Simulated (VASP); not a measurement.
```
HgSe
1.0
    0.00000     3.10525     3.10525
    3.10525     0.00000     3.10525
    3.10525     3.10525     0.00000
Hg Se
1 1
Direct
  0.00000   0.00000   0.00000
  0.25000   0.25000   0.25000
```

The numbers are results of optB86b-vdW, VASP's PBE PAW potentials (set 64) (plane waves; VASP), not measurements. Numerical set-up: 520 eV cut-off, Gaussian smearing of 0.050 eV, potentials Hg Se.

Task: Give the energies of bands 2 to 11 at the high-symmetry points, in eV from the Fermi level.

Result: 
```json
[
 {"band": "2", "Γ": "-6.81", "X": "-6.64", "U": "-6.59", "L": "-6.66", "W": "-6.54"},
 {"band": "3", "Γ": "-6.81", "X": "-6.37", "U": "-6.45", "L": "-6.66", "W": "-6.47"},
 {"band": "4", "Γ": "-6.81", "X": "-6.37", "U": "-6.30", "L": "-6.13", "W": "-6.22"},
 {"band": "5", "Γ": "-6.17", "X": "-6.08", "U": "-6.13", "L": "-6.13", "W": "-6.22"},
 {"band": "6", "Γ": "-6.17", "X": "-5.87", "U": "-5.73", "L": "-5.90", "W": "-5.66"},
 {"band": "7", "Γ": "-1.11", "X": "-4.80", "U": "-4.92", "L": "-5.11", "W": "-4.96"},
 {"band": "8", "Γ": "0.00", "X": "-2.05", "U": "-2.60", "L": "-0.86", "W": "-2.43"},
 {"band": "9", "Γ": "0.00", "X": "-2.05", "U": "-1.68", "L": "-0.86", "W": "-2.20"},
 {"band": "10", "Γ": "0.00", "X": "2.66", "U": "2.80", "L": "1.03", "W": "3.38"},
 {"band": "11", "Γ": "5.52", "X": "3.05", "U": "4.42", "L": "6.23", "W": "5.10"}
]
```

It has no gap at this level: it comes out as a metal or semimetal.

The compound is HgSe in the zinc blende structure. It was relaxed first, which changed the volume by +7 %.
